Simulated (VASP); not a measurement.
```yaml
crystal:
  lattice:
    - [-1.76377, 1.77121, 1.72611]
    - [1.76377, -1.77121, 1.72611]
    - [1.76377, 1.77121, -1.72611]
  atoms:
    - { symbol: Li, position: [0.00000, 0.00000, 0.00000] }
```

The base run (VASP): PBE GGA, plane waves, VASP's PBE PAW potentials (set 64). Settings: 520 eV cut-off, 13×13×13 Γ-centred mesh, first-order Methfessel-Paxton smearing of 0.10 eV, potentials Li_sv.

The base run took about 10 core-seconds. Costs are core time on shared hosts, one run each; read them as rough ratios.

Pressures at a finite cut-off, here 520 eV, hold a Pulay part, which wasn't tested here.

```
setting                                                                         cost over the base run  electronic steps  pressure (GPa)
------------------------------------------------------------------------------  ----------------------  ----------------  --------------
GGA = 91                                                                          within a factor of 2                10           -0.82
base run                                                                                     reference                10           -0.87
GGA = RE                                                                          within a factor of 2                10           -0.34
IVDW = 11                                                                         within a factor of 2                10           -1.43
IVDW = 13                                                                         within a factor of 2                10           -1.00
AGGAC = 0.0, GGA = BO, LUSE_VDW = .TRUE., PARAM1 = 0.1833333333, PARAM2 = 0.22    within a factor of 2                10           -0.95
GGA removed, LMIXTAU = .TRUE., METAGGA = TPSS                                                        …                 …               -
```

Complete the blanks.

- GGA removed, LMIXTAU = .TRUE., METAGGA = TPSS, cost over the base run: about 20 times
- GGA removed, LMIXTAU = .TRUE., METAGGA = TPSS, electronic steps: 33

Left out are runs that failed, have no time on record or changed the cell.

The compound is Li in the bcc structure. The cell was not relaxed at this level, it is distorted from the ideal structure.
